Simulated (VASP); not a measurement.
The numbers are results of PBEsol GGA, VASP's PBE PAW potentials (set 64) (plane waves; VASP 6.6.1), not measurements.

VASP ran on this input.

POSCAR:
```
GaSe
1
    3.7494099240     0.0000000000     0.0000000000
   -1.8747049619     3.2470837943     0.0000000000
    0.0000000000     0.0000000000    16.1567486994
Ga Se
4 4
Direct
  0.3333330000   0.6666670000   0.1747698740
  0.6666670000   0.3333330000   0.8252301260
  0.6666670000   0.3333330000   0.6747698740
  0.3333330000   0.6666670000   0.3252301260
  0.3333330000   0.6666670000   0.6023288430
  0.6666670000   0.3333330000   0.3976711570
  0.6666670000   0.3333330000   0.1023288430
  0.3333330000   0.6666670000   0.8976711570
```

### KPOINTS
```
Automatic mesh
0
Gamma
9 9 2
0 0 0
```

INCAR:
```
ALGO  =  Normal
EDIFF  =  1E-8
ENCUT  =  400
GGA  =  PS
IBRION  =  8
ISMEAR  =  0
LASPH  =  .TRUE.
LCHARG  =  .FALSE.
LEPSILON  =  .TRUE.
LMAXMIX  =  4
LREAL  =  .FALSE.
LWAVE  =  .FALSE.
NELM  =  100
NSW  =  1
PREC  =  Accurate
SIGMA  =  0.01
SYSTEM  =  GaSe
```

POTCAR, in this order: Ga_d Se (PBE.64 set). Program: vasp_std.

Output of the run:

File OUTCAR:
```


 HEAD OF MICROSCOPIC STATIC DIELECTRIC TENSOR (INDEPENDENT PARTICLE, excluding Hartree and local field effects)
 ------------------------------------------------------
           9.094190     0.000000    -0.000000
           0.000000     9.094188     0.000000
           0.000000     0.000000     9.437955
 ------------------------------------------------------

 MACROSCOPIC STATIC DIELECTRIC TENSOR (including local field effects in DFT)
 ------------------------------------------------------
           8.437314     0.000000     0.000000
           0.000000     8.437311     0.000000
          -0.000000     0.000000     7.039957
 ------------------------------------------------------

 PIEZOELECTRIC TENSOR (including local field effects)  for field in x, y, z        (e  Angst)
          XX          YY          ZZ          XY          YZ          ZX
  --------------------------------------------------------------------------------
  x     0.00000     0.00000     0.00000     0.00000     0.00000     0.00000
  y     0.00000     0.00000     0.00000     0.00000     0.00000     0.00000
  z     0.00000     0.00000     0.00000     0.00000     0.00000     0.00000

 PIEZOELECTRIC TENSOR (including local field effects)  for field in x, y, z        (C/m^2)
          XX          YY          ZZ          XY          YZ          ZX
  --------------------------------------------------------------------------------
  x     0.00000     0.00000     0.00000     0.00000     0.00000     0.00000
  y     0.00000     0.00000     0.00000     0.00000     0.00000     0.00000
  z     0.00000     0.00000     0.00000     0.00000     0.00000     0.00000

 BORN EFFECTIVE CHARGES (including local field effects) (in |e|, cummulative output)
 ---------------------------------------------------------------------------------
 ion    1
    1     2.21420     0.00000     0.00000
    2     0.00000     2.21420    -0.00000
    3     0.00000     0.00000     0.84672
 ion    2
    1     2.21420     0.00000     0.00000
    2     0.00000     2.21420     0.00000
    3     0.00000     0.00000     0.84672
 ion    3
    1     2.21420     0.00000     0.00000
    2     0.00000     2.21420    -0.00000
    3    -0.00000    -0.00000     0.84672
 ion    4
    1     2.21420     0.00000     0.00000
    2     0.00000     2.21420    -0.00000
    3     0.00000    -0.00000     0.84672
 ion    5
    1    -2.21420    -0.00000    -0.00000
    2    -0.00000    -2.21420     0.00000
    3     0.00000     0.00000    -0.84672
 ion    6
    1    -2.21420    -0.00000    -0.00000
    2    -0.00000    -2.21420     0.00000
    3     0.00000     0.00000    -0.84672
 ion    7
    1    -2.21420    -0.00000     0.00000
    2    -0.00000    -2.21420    -0.00000
    3     0.00000     0.00000    -0.84672
 ion    8
    1    -2.21420    -0.00000     0.00000
    2    -0.00000    -2.21420    -0.00000
    3     0.00000    -0.00000    -0.84672

   1 f  =    9.139996 THz    57.428289 2PiTHz  304.877453 cm-1    37.799970 meV

   2 f  =    9.111152 THz    57.247055 2PiTHz  303.915310 cm-1    37.680679 meV

   3 f  =    7.270118 THz    45.679497 2PiTHz  242.505023 cm-1    30.066777 meV

   4 f  =    7.069701 THz    44.420240 2PiTHz  235.819832 cm-1    29.237920 meV

   5 f  =    6.301834 THz    39.595593 2PiTHz  210.206566 cm-1    26.062281 meV

   6 f  =    6.301833 THz    39.595587 2PiTHz  210.206537 cm-1    26.062277 meV

   7 f  =    6.300254 THz    39.585664 2PiTHz  210.153857 cm-1    26.055746 meV

   8 f  =    6.300253 THz    39.585659 2PiTHz  210.153828 cm-1    26.055742 meV

   9 f  =    6.139243 THz    38.573999 2PiTHz  204.783091 cm-1    25.389856 meV

  10 f  =    6.139242 THz    38.573994 2PiTHz  204.783063 cm-1    25.389852 meV

  11 f  =    6.138954 THz    38.572182 2PiTHz  204.773447 cm-1    25.388660 meV

  12 f  =    6.138953 THz    38.572177 2PiTHz  204.773419 cm-1    25.388657 meV

  13 f  =    3.848469 THz    24.180644 2PiTHz  128.371111 cm-1    15.915982 meV

  14 f  =    3.769656 THz    23.685445 2PiTHz  125.742180 cm-1    15.590036 meV

  15 f  =    1.735795 THz    10.906319 2PiTHz   57.899873 cm-1     7.178666 meV

  16 f  =    1.735794 THz    10.906317 2PiTHz   57.899865 cm-1     7.178665 meV

  17 f  =    1.688313 THz    10.607986 2PiTHz   56.316073 cm-1     6.982300 meV

  18 f  =    1.688313 THz    10.607985 2PiTHz   56.316066 cm-1     6.982299 meV

  19 f  =    0.835823 THz     5.251632 2PiTHz   27.880063 cm-1     3.456686 meV

  20 f  =    0.667488 THz     4.193950 2PiTHz   22.265001 cm-1     2.760507 meV

  21 f  =    0.667488 THz     4.193950 2PiTHz   22.264998 cm-1     2.760507 meV

  22 f/i=    0.003650 THz     0.022935 2PiTHz    0.121756 cm-1     0.015096 meV

  23 f/i=    0.016513 THz     0.103755 2PiTHz    0.550820 cm-1     0.068293 meV
...
```
(Selected blocks of OUTCAR.)

The dielectric response may not be converged in the k-mesh; for small gaps it tends to come out too large. Without a dispersion term in the relaxation, distances and binding between the weakly bound layers, chains or molecules are unreliable, and so is what depends on them.

The structure comes from a computed database's GaSe entry (P6_3/mmc), a phase known from measurement. It was relaxed first.
